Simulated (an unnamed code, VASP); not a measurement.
# SnS2 (1T-SnS2 monolayer) in two plane-wave programs

One calculation is typed for both programs; each brings its own data sets and cutoff. How far apart do they land? The structure shown is the end of the VASP relaxation below.

Method: plane waves, with VASP 6.6.1 beside it; single point at PBE with D3(BJ) and band structure at PBE with D3(BJ), spin-orbit coupling, in the unnamed code.

## Step 1: The starting structure

The cell holds 3 atoms: 1 Sn and 2 S. Its edges and angles: a = 3.551 Å, b = 3.551 Å, c = 22.000 Å, α = 90.0°, β = 90.0°, γ = 120.0°. Vacuum lies along c.

Coordinates:

```
Sn S
1.0
     3.55070    0.00000    0.00000
    -1.77535    3.07500    0.00000
     0.00000    0.00000   22.00000
Sn S
1 2
Cartesian
  0.0000 0.0000 11.0000
  0.0000 2.0500 9.4777
  1.7754 1.0250 12.5223
```

## Step 2: VASP: relaxation, PBE with D3(BJ)

This run makes the geometry at which the two programs are then compared.

Lines of VASP's logs that name or quote its potential files are left out.

Input file INCAR:

```
SYSTEM = SnS2
PREC = Normal
ENCUT = 350
EDIFF = 1E-06
NELM = 120
ISMEAR = 0
SIGMA = 0.03
LREAL = .FALSE.
ALGO = Fast
GGA = PE
IVDW = 12
NBANDS = 14
LORBIT = 11
LWAVE = .FALSE.
LCHARG = .FALSE.
KPAR = 4
IBRION = 2
NSW = 30
ISIF = 2
EDIFFG = -0.015
POTIM = 0.4
MAXMIX = 40
IDIPOL = 3
LDIPOL = .TRUE.
DIPOL = 0.5 0.5 0.5
```

Input file POSCAR:

```
SnS2
1.0
    3.5507017304      0.0000000000      0.0000000000
   -1.7753508652      3.0749978998      0.0000000000
    0.0000000000      0.0000000000     22.0000000000
Sn S
1 2
Direct
    0.0000000000      0.0000000000      0.5000000000
    0.3333333333      0.6666666667      0.4325208170
    0.6666666667      0.3333333333      0.5674791830
```

Input file KPOINTS:

```
Automatic mesh
0
Gamma
9 9 1
0 0 0
```

The projector-augmented-wave data sets are Sn and S (PBE family, release 64).

On the command line:

```sh
mpirun -np 4 vasp_std
```

Numbers of over 12 decimals in the logs are rounded to 6 here.

The log of the run:

```text
[banner, memory and clock lines left out]
running    4 mpi-ranks, on    1 nodes
 distrk:  each k-point on    1 cores,    4 groups
 distr:  one band on    1 cores,    1 groups

 POSCAR found type information on POSCAR SnS
 POSCAR found :  2 types and       3 ions
 LDA part: xc-table for (Slater+PW92), standard interpolation
 POSCAR, INCAR and KPOINTS ok, starting setup
 FFT: planning ... GRIDC
 FFT: planning ... GRID_SOFT
 FFT: planning ... GRID
 WAVECAR not read
 entering main loop
       N       E                     dE             d eps       ncg     rms          rms(c)
DAV:   1     0.107293829416E+03    0.10729E+03   -0.41413E+03   336   0.596E+02
DAV:   2    -0.697885933571E+00   -0.10799E+03   -0.99098E+02   580   0.135E+02
DAV:   3    -0.133710695800E+02   -0.12673E+02   -0.12504E+02   450   0.573E+01
DAV:   4    -0.136993601543E+02   -0.32829E+00   -0.32759E+00   426   0.114E+01
DAV:   5    -0.137080088337E+02   -0.86487E-02   -0.86465E-02   450   0.188E+00    0.923E+00
RMM:   6    -0.131946427305E+02    0.51337E+00   -0.61561E-01   336   0.371E+00    0.618E+00
RMM:   7    -0.131389686430E+02    0.55674E-01   -0.64760E-01   336   0.398E+00    0.123E+00
RMM:   8    -0.131084685470E+02    0.30500E-01   -0.94823E-02   336   0.183E+00    0.269E-01
RMM:   9    -0.131087317178E+02   -0.26317E-03   -0.92228E-03   338   0.716E-01    0.155E-01
RMM:  10    -0.131086566253E+02    0.75093E-04   -0.14288E-03   349   0.273E-01    0.334E-02
RMM:  11    -0.131087707000E+02   -0.11407E-03   -0.36770E-04   340   0.131E-01    0.550E-02
RMM:  12    -0.131087782737E+02   -0.75737E-05   -0.92848E-05   352   0.673E-02    0.123E-02
RMM:  13    -0.131088094269E+02   -0.31153E-04   -0.31484E-05   362   0.332E-02    0.107E-02
RMM:  14    -0.131088702546E+02   -0.60828E-04   -0.91387E-06   305   0.164E-02    0.724E-03
RMM:  15    -0.131089251153E+02   -0.54861E-04   -0.99457E-06   303   0.131E-02    0.964E-03
RMM:  16    -0.131089649112E+02   -0.39796E-04   -0.38335E-06   271   0.945E-03    0.248E-03
RMM:  17    -0.131089658353E+02   -0.92414E-06   -0.68090E-07   246   0.391E-03
   1 F= -.13853881E+02 E0= -.13853881E+02  d E =-.138539E+02
[...]
2 F= -.13867249E+02 E0= -.13867249E+02  d E =-.133680E-01
[...]
3 F= -.13871797E+02 E0= -.13871797E+02  d E =-.179159E-01
 curvature:  -1.00 expect dE=-0.532E-04 dE for cont linesearch -0.532E-04
 ZBRENT: interpolating
 opt :   2.0334  next Energy=   -13.871851 (dE=-0.180E-01)
 bond charge predicted
       N       E                     dE             d eps       ncg     rms          rms(c)
DAV:   1    -0.131329298047E+02    0.31848E-03   -0.82192E-03   432   0.490E-01    0.533E-02
RMM:   2    -0.131329581625E+02   -0.28358E-04   -0.33357E-04   336   0.126E-01    0.816E-03
RMM:   3    -0.131329636970E+02   -0.55345E-05   -0.48130E-05   337   0.543E-02    0.276E-03
RMM:   4    -0.131329652735E+02   -0.15765E-05   -0.11982E-05   329   0.256E-02    0.233E-03
RMM:   5    -0.131329658652E+02   -0.59173E-06   -0.22191E-06   250   0.974E-03
   4 F= -.13871848E+02 E0= -.13871848E+02  d E =-.179673E-01
 curvature:  -1.02 expect dE=-0.458E-06 dE for cont linesearch -0.458E-06
 trial: gam=-0.00499 g(F)=  0.449E-06 g(S)=  0.000E+00 ort = 0.895E-04 (trialstep = 0.121E+01)
 search vector abs. value=  0.111E-09
 reached required accuracy - stopping structural energy minimisation
```

From OUTCAR (step 2):

```text
ion  position               nearest neighbor table
   1  0.000  0.000  0.500-   2 2.53   3 2.53   3 2.53   2 2.53   3 2.53   2 2.53
   2  0.333  0.667  0.433-   1 2.53   1 2.53   1 2.53
   3  0.667  0.333  0.567-   1 2.53   1 2.53   1 2.53

  LATTYP: Found a hexagonal cell.
 ALAT       =     3.5507017304
 C/A-ratio  =     6.1959583402

 Subroutine GETGRP returns: Found 12 space group operations
 (whereof 12 operations were pure point group operations)

The static configuration has the point symmetry D_3d.

 Found     12 irreducible k-points:

   k-points           NKPTS =     12   k-points in BZ     NKDIM =     12   number of bands    NBANDS=     14

   dimension x,y,z NGX =    16 NGY =   16 NGZ =  108
   dimension x,y,z NGXF=    32 NGYF=   32 NGZF=  216

   ENCUT  =  350.0 eV  25.72 Ry    5.07 a.u.   5.42  5.42 33.56*2*pi/ulx,y,z

   NELECT =      16.0000    total number of electrons

 k-points in reciprocal lattice and weights: Automatic mesh
   0.00000000  0.00000000  0.00000000       0.012
   0.11111111 -0.00000000  0.00000000       0.074
   0.22222222 -0.00000000  0.00000000       0.074
   0.33333333  0.00000000  0.00000000       0.074
   0.44444444 -0.00000000  0.00000000       0.074
   0.11111111  0.11111111  0.00000000       0.074
   0.22222222  0.11111111  0.00000000       0.148
   0.33333333  0.11111111  0.00000000       0.148
   0.44444444  0.11111111  0.00000000       0.074
   0.22222222  0.22222222  0.00000000       0.074
   0.33333333  0.22222222  0.00000000       0.148
   0.33333333  0.33333333  0.00000000       0.025

 Edisp (eV)   -0.73855

 dipolmoment           0.000000      0.000000      0.000000 electrons x Angstroem

 average (electrostatic) potential at core
       1 -52.4217       2 -94.0898       3 -94.0898

 E-fermi :  -3.4544

 k-point     1 :       0.0000    0.0000    0.0000
  band No.  band energies     occupation
    ...
      4      -5.0149      2.00000
      5      -4.0531      2.00000
      6      -4.0531      2.00000
      7      -3.6662      2.00000
      8      -3.6662      2.00000
      9      -0.8991      0.00000
     10       0.4729      0.00000
     11       2.0587      0.00000
     12       2.0587      0.00000
     13       2.4952      0.00000
    ...

 k-point     2 :       0.1111   -0.0000    0.0000
  band No.  band energies     occupation
    ...
      4      -5.0694      2.00000
      5      -4.9071      2.00000
      6      -4.4153      2.00000
      7      -4.2695      2.00000
      8      -3.6184      2.00000
      9      -0.4869      0.00000
     10       1.0809      0.00000
     11       1.7750      0.00000
     12       2.3537      0.00000
     13       2.6387      0.00000
    ...

 k-point     3 :       0.2222   -0.0000    0.0000
  band No.  band energies     occupation
    ...
      4      -6.5915      2.00000
      5      -5.4006      2.00000
      6      -5.0282      2.00000
      7      -4.7079      2.00000
      8      -3.7113      2.00000
      9      -0.7329      0.00000
     10       1.2878      0.00000
     11       2.4169      0.00000
     12       2.8491      0.00000
     13       3.0581      0.00000
    ...

 Edisp (eV)   -0.73888

  Total       2.16975     2.16975    -0.01159     0.00000     0.00000    -0.00000
  in kB      14.47232    14.47232    -0.07731     0.00000     0.00000    -0.00000
  external pressure =        9.62 kB  Pullay stress =        0.00 kB

  energy-cutoff  :      350.00
  volume of cell :      240.20
      direct lattice vectors                 reciprocal lattice vectors
     3.550701730  0.000000000  0.000000000     0.281634470  0.162601737  0.000000000
    -1.775350865  3.074997900  0.000000000     0.000000000  0.325203474  0.000000000
     0.000000000  0.000000000 22.000000000     0.000000000  0.000000000  0.045454545

 POSITION                                       TOTAL-FORCE (eV/Angst)
 -----------------------------------------------------------------------------------
      0.00000      0.00000     11.00000         0.000000      0.000000      0.000000
     -0.00000      2.05000      9.47773        -0.000000      0.000000     -0.002410
      1.77535      1.02500     12.52227         0.000000      0.000000      0.002410
 -----------------------------------------------------------------------------------
    total drift:                               -0.000000      0.000000      0.000000

  FREE ENERGIE OF THE ION-ELECTRON SYSTEM (eV)
  ---------------------------------------------------
  free  energy   TOTEN  =       -13.8718484427 eV

  energy  without entropy=      -13.8718484427  energy(sigma->0) =      -13.87184844

 reached required accuracy - stopping structural energy minimisation

 vacuum level on the upper side and lower side of the slab         2.835         2.835

 total charge
# of ion       s       p       d       tot
------------------------------------------
    1        1.229   1.621   0.431   3.281
    2        1.367   2.346   0.000   3.713
    3        1.367   2.346   0.000   3.713
--------------------------------------------------
tot          3.962   6.313   0.431  10.707

[... 3 further parts left out ...]
```

The data set Sn keeps the semicore shell frozen, which is cheaper and a little less accurate. The run keeps the 12 symmetry operations of its start, so it cannot find a distortion of lower symmetry.

## Step 3: unnamed code: single point, PBE with D3(BJ)

The unnamed code runs on its default PAW (the set named soft_2) files.

The same cell, functional, mesh and smearing now go to the unnamed code, which takes its cutoff from its data sets.

Input file input.yaml:

```yaml
crystal:
  lattice:
    - [3.55070173, 0.0, 0.0]
    - [-1.77535087, 3.0749979, 0.0]
    - [0.0, 0.0, 22.0]
  atoms:
    - { symbol: Sn, position: [0.0, 0.0, 0.5] }
    - { symbol: S, position: [0.33333333, 0.66666667, 0.4308057] }
    - { symbol: S, position: [0.66666667, 0.33333333, 0.5691943] }
hamiltonian:
  xc: pbe
  pseudopotentials: { kind: paw }
  dispersion: d3bj
kpoints:
  mp_grid: { grid: [9, 9, 1] }
scf:
  occupations: { method: gaussian, width: 0.03 }
  n_extra_bands: 4
efield:
  axis: 3
  dipole_correction: true
  ramp_width: 0.04
output:
  forces: true
  eigenvalues: true
```

On the command line:

```sh
dft run input.yaml --threads 2 --pin off --max-ram 4608MiB --backend cpu --events-out ev --progress --plain --runs-dir out
```

The log of the run:

```text
scf.n_extra_bands = 4 over 13 filled bands (N_el = 26.0): the run solves 17 bands
Engine: dft, aarch64-unknown-linux-gnu
Pseudopotentials: kind: paw
Pseudopotential: Sn, paw, valence charge 14, recommended cutoff 420 eV (normal), Sn.paw
Pseudopotential: S, paw, valence charge 6, recommended cutoff 420 eV (normal), S.paw
Functional definition: PBE
  parameter kappa = 0.804
  parameter beta = 0.066725
  exchange = pbe_x(kappa = kappa, mu = beta*pi^2/3)
  correlation = pbe_c(beta = beta)
Crystal: 3 atoms, lattice volume = 240.205 Å³
Basis set: ecut = 420 eV, 4651 PW (Γ), exchange–correlation on 48×48×300 points (8 copies of the dense FFT grid, shifted against one another)
Bands: 17, of which v1, the nominal top of the filled ones, is band 13 counted from 1 (12 counted from 0)
Symmetry: 6 space group operations
k-points: 12 of 81 (time reversal used)
Non-local potential: Sn, projectors of the file, l = 0: 2, l = 1: 2, l = 2: 2, l = 3: 2
Non-local potential: S, projectors of the file, l = 0: 2, l = 1: 2, l = 2: 2
PAW form: soft (Blöchl's): semilocal exchange-correlation on the pseudo side does not see the compensation charge
PAW one-centre angular grid: Sn, 590 points (default); XC on 64 Gauss nodes
PAW one-centre angular grid: S, 110 points (default); XC on 64 Gauss nodes
Initial density: superposition of atomic densities (neutral atoms: chi_scale 0, normalization atom), corrected by the library's trained network
Initial wavefunctions: pseudopotential atomic-orbital guess
Functional: x = pbe(κ = 0.804, μ = 0.219515), c = pbe(β = 0.066725)
SCF iter   1: F=—  HF=-7830.099070 eV  |F-HF|=—  |Δ(HF+E_count)|=         —  Δρ=9.19e-4  dr2=4.09e-3  ethr=1.77e-3  p=0.000 e·Å  D=2.60e-14 V/Å  ΔV_dip=-0.00 eV  dr2_dipole=1.13e-8  V_vac-E_F(+/−)=5.51/5.51 eV  ⟨swp⟩=10.9  Hψ=1621  notcnv=0
efield: sawtooth ramp at fractional position 0.9800 (placed from the atoms, in the widest stretch of the axis that holds none; the zero of the levels goes with the place), width 0.0400; the density the first Hamiltonian is built on has a dipole p = 0.000 e·Å; the dipole correction subtracts the counter field D = 2.60e-14 V/Å, which shifts the + side's vacuum level by -0.00 eV against the − side's; the planar-averaged density in the ramp window peaks in size at 1.8e-6 e/Å³
preconditioner: auto → none  [insulator: Δε(μ)=1.518 eV  Ē_g=16.104 eV  σ=0.030 eV  W_gap=1.00  n_scr=12 (ndim 8)  ℏωp=12.2 eV  f_vac=0.696  D(μ)=0.00/eV (n_scr^D=0)  ε∞_Penn≈1.6]
SCF iter   2: F=—  HF=-7830.097940 eV  |F-HF|=—  |Δ(HF+E_count)|=   1.13e-3  Δρ=5.23e-4  dr2=1.86e-3  ethr=1.57e-5  p=-0.000 e·Å  D=-6.53e-5 V/Å  ΔV_dip=0.00 eV  dr2_dipole=2.63e-7  V_vac-E_F(+/−)=5.68/5.68 eV  ⟨swp⟩=2.2  Hψ=485  notcnv=0
SCF iter   3: F=—  HF=-7830.097939 eV  |F-HF|=—  |Δ(HF+E_count)|=   9.83e-7  Δρ=2.53e-4  dr2=2.48e-4  ethr=7.16e-6  p=0.000 e·Å  D=1.54e-4 V/Å  ΔV_dip=-0.00 eV  dr2_dipole=1.14e-6  V_vac-E_F(+/−)=5.66/5.66 eV  ⟨swp⟩=2.0  Hψ=286  notcnv=0
SCF iter   4: F=—  HF=-7830.098376 eV  |F-HF|=—  |Δ(HF+E_count)|=   4.37e-4  Δρ=1.26e-4  dr2=7.81e-5  ethr=9.52e-7  p=-0.001 e·Å  D=-4.82e-4 V/Å  ΔV_dip=0.01 eV  dr2_dipole=1.18e-5  V_vac-E_F(+/−)=5.70/5.69 eV  ⟨swp⟩=2.1  Hψ=374  notcnv=0
SCF iter   5: F=—  HF=-7830.098580 eV  |F-HF|=—  |Δ(HF+E_count)|=   2.04e-4  Δρ=1.25e-4  dr2=2.86e-4  ethr=3.00e-7  p=0.002 e·Å  D=1.16e-3 V/Å  ΔV_dip=-0.03 eV  dr2_dipole=6.83e-5  V_vac-E_F(+/−)=5.69/5.72 eV  ⟨swp⟩=3.1  Hψ=391  notcnv=0
SCF iter   6: F=—  HF=-7830.098608 eV  |F-HF|=—  |Δ(HF+E_count)|=   2.80e-5  Δρ=3.39e-5  dr2=3.25e-6  ethr=3.00e-7  p=0.000 e·Å  D=5.17e-5 V/Å  ΔV_dip=-0.00 eV  dr2_dipole=1.60e-7  V_vac-E_F(+/−)=5.71/5.71 eV  ⟨swp⟩=2.0  Hψ=261  notcnv=0
SCF iter   7: F=—  HF=-7830.098624 eV  |F-HF|=—  |Δ(HF+E_count)|=   1.62e-5  Δρ=9.40e-6  dr2=2.39e-7  ethr=1.25e-8  p=-0.000 e·Å  D=-2.08e-6 V/Å  ΔV_dip=0.00 eV  dr2_dipole=9.02e-13  V_vac-E_F(+/−)=5.71/5.71 eV  ⟨swp⟩=2.4  Hψ=370  notcnv=0
SCF iter   8: F=-7830.098624 eV  HF=-7830.098624 eV  |F-HF|=1.59e-8  |Δ(HF+E_count)|=   8.75e-8  Δρ=3.75e-6  dr2=3.77e-8  ethr=3.85e-10  p=-0.000 e·Å  D=-2.02e-6 V/Å  ΔV_dip=0.00 eV  dr2_dipole=3.90e-11  V_vac-E_F(+/−)=5.71/5.71 eV  ⟨swp⟩=8.6  Hψ=1090  notcnv=0
SCF 1 converged in 8 iterations: F = -7830.098624 eV  dr2 = 3.77e-8
  greatest PAW one-centre occupation: 0.993 electrons in one spin orbital (limit 2), on the Sn atom at site 0 (counted from 0), in its partial waves of l = 2
SCF converged after 8 iterations
Free energy (F): -7830.098624 eV
Harris-Foulkes:  -7830.098624 eV  (|F-HF|=1.59e-8)
Internal energy: -7830.098624 eV  (E = F + TS)
E sigma→0 (E₀):  -7830.098624 eV
Fermi energy:    -2.038879 eV
Dipole field:    D = 0.000006 V/Å  (p = 0.000007 e·Å, saw-weighted, corrected)
Work function:   Φ+ = 5.7118 eV   Φ− = 5.7119 eV
Levels:          The Fermi level and band energies are counted from a zero that moves with the ramp; work functions are not
--- Per-component energies (eV) ---
  E_band       = -362.319337
  E_kinetic    = 402.126012
  E_local      = -14815.888300  (includes V_loc(G=0)·N_el)
  E_nonlocal   = 27.222937
  E_hartree    = 7334.545905
  E_xc         = -575.252706
  E_vxc        = -269.482443  (∫ρ·V_xc dr)
  E_paw        = -5343.569092  (= ΣΔE_a)
  E_vpaw       = -375.384601  (= ΣTr[D̂ρ^β])
  E_aug_tail   = 0.000003  (compensation charges beyond the density's cutoff)
  E_efield     = 0.000000  (sawtooth field / dipole correction)
  E_vefield    = 0.000000  (∫n·V_field dr)
  E_ewald      = 5141.455562
  E_disp       = -0.738944  (pairwise vdW)
  E_smearing   = -0.000000  (= −TS)
  E_closure    = -0.000000  (closes the sum)
  Σ components = -7830.098624   (vs F -7830.098624, Δ=0.00e0)
--- Forces (eV/Å), atoms counted from 1 ---
  atom   1  Sn    -0.00000000     0.00000000    -0.00000399
  atom   2  S     -0.00000000     0.00000000    -0.00759079
  atom   3  S      0.00000000    -0.00000000     0.00757036
  max |Σ_I F_I| component: 2.44e-5 eV/Å
--- Band table (eV; the first three rows and the last of 12) ---
  k-point 0: bands = [... 9 lower, -3.2432, -3.2432, -2.8518, -2.8518, -0.1094, 1.2725, 2.8487, 2.8487]
  k-point 1: bands = [... 9 lower, -4.0905, -3.6040, -3.4552, -2.8050, 0.3075, 1.8786, 2.5734, 3.1436]
  k-point 2: bands = [... 9 lower, -4.5839, -4.2168, -3.8889, -2.8975, 0.0684, 2.0834, 3.2150, 3.6396]
  k-point 11: bands = [... 9 lower, -6.7081, -6.3454, -3.8204, -3.8204, -0.3354, 2.8847, 2.8847, 4.7655]
```

Elapsed: 5.7 s, on 2 threads of Arm Neoverse N1, shared host; peak memory 0.39 GiB; 11 s of CPU time.

Reading the cycles: dr2 is the Hartree energy of the density residual (eV), the measure of convergence; HF is the Harris–Foulkes estimate of the energy, which meets the free energy F at convergence.

## Step 4: Comparison

Known differences besides the PAW data sets themselves: the data sets hold 26 valence electrons in the unnamed code (default PAW (the set named soft_2) files) and 16 in VASP; the cutoff is 420 eV in the unnamed code and 350 eV in VASP (PREC = Normal); VASP leaves aspherical gradient terms in its spheres out (LASPH is not set), the unnamed code keeps them. Total energies have different zeros and are not compared.

The two programs side by side:

```tsv
quantity	unnamed code	VASP	difference
gap on the k mesh (eV)	1.532	1.542	-0.010
```

At this near-relaxed geometry the largest component of a force difference is 5 meV/Å.

## Step 5: unnamed code: band structure, PBE with D3(BJ), spin-orbit coupling

The same path points are solved in both programs, so levels can be compared one by one. The cell compared in this pair holds 270.84 Å³, against 240.20 Å³ for the pair before.

Input file input.yaml:

```yaml
crystal:
  lattice:
    - [3.7703327652, 0.0, 0.0]
    - [-1.8851663826, 3.2652039554, 0.0]
    - [0.0, 0.0, 22.0]
  atoms:
    - { symbol: Sn, position: [0.0, 0.0, 0.5] }
    - { symbol: S, position: [0.3333333333, 0.6666666667, 0.434311953] }
    - { symbol: S, position: [0.6666666667, 0.3333333333, 0.565688047] }
hamiltonian:
  xc: pbe
  pseudopotentials: { kind: paw_fr }
  dispersion: d3bj
magnetization:
  noncollinear: true
  spin_orbit: true
kpoints:
  mp_grid: { grid: [9, 9, 1] }
  band_path:
    path:
      - [0.0, 0.0, 0.0]
      - [0.03846, 0.0, 0.0]
      - [0.07692, 0.0, 0.0]
      - [0.15385, 0.0, 0.0]
      - [0.19231, 0.0, 0.0]
      - [0.26923, 0.0, 0.0]
      - [0.30769, 0.0, 0.0]
      - [0.34615, 0.0, 0.0]
      - [0.42308, 0.0, 0.0]
      - [0.46154, 0.0, 0.0]
      - [0.5, 0.0, 0.0]
      - [0.48718, 0.02564, 0.0]
      - [0.47436, 0.05128, 0.0]
      - [0.44872, 0.10256, 0.0]
      - [0.4359, 0.12821, 0.0]
      - [0.41026, 0.17949, 0.0]
      - [0.39744, 0.20513, 0.0]
      - [0.37179, 0.25641, 0.0]
      - [0.35897, 0.28205, 0.0]
      - [0.34615, 0.30769, 0.0]
      - [0.33333, 0.33333, 0.0]
      - [0.30769, 0.30769, 0.0]
      - [0.25641, 0.25641, 0.0]
      - [0.23077, 0.23077, 0.0]
      - [0.20513, 0.20513, 0.0]
      - [0.15385, 0.15385, 0.0]
      - [0.12821, 0.12821, 0.0]
      - [0.07692, 0.07692, 0.0]
      - [0.05128, 0.05128, 0.0]
      - [0.0, 0.0, 0.0]
    npoints: 1
scf:
  occupations: { method: gaussian, width: 0.03 }
  n_extra_bands: 14
efield:
  axis: 3
  dipole_correction: true
  ramp_width: 0.04
output:
  forces: true
  eigenvalues: true
```

The log of the run:

```text
[...]
non-collinear run that drives no moment, with spin-orbit: no starting moment large enough to seed its density (crystal.atoms[].spin), no starting occupations that ask for one, no magnetisation constraint and no magnetic field, so the semilocal B_xc is pinned to zero
Crystal: 3 atoms, lattice volume = 270.840 Å³
[...]
k-point 1: bands = [... 22 lower, -4.0410, -4.0410, -3.6698, -3.6698, -1.0655, -1.0655, 0.5323, 0.5323, ... 10 higher]
  k-point 2: bands = [... 22 lower, -3.9646, -3.9646, -3.6596, -3.6596, -1.0344, -1.0344, 1.0486, 1.0486, ... 10 higher]
  k-point 11: bands = [... 22 lower, -4.0196, -4.0196, -4.0066, -4.0066, -0.8839, -0.8839, 2.6475, 2.6475, ... 10 higher]
[key lines of the parts left out:]
SCF converged after 10 iterations
Magnetization: |M| = 0.0000 μB,  M = (+0.0000, +0.0000, +0.0000) μB
Free energy (F): -7832.263170 eV
Fermi energy:    -2.808780 eV
Dipole field:    D = -0.000006 V/Å  (p = -0.000010 e·Å, saw-weighted, corrected)
Work function:   Φ+ = 6.1229 eV   Φ− = 6.1228 eV
```

It took 80 s on 2 threads; peak memory 0.91 GiB; 2.6 min of CPU time.

(Continued in part 2 of 2.)

[Lines on the potential files, build, host, timing and source positions are cut from VASP's logs without a mark.]

[Logs are printed without paths, hosts, clocks, repeated set-up lines and the standing remarks that a program may print on its own settings, such as how far it seeks lower states.]

[Hosts, paths, dates, database ids (printed as entryN), source tags and the programs' standing remarks are cut or masked in the printed files.]
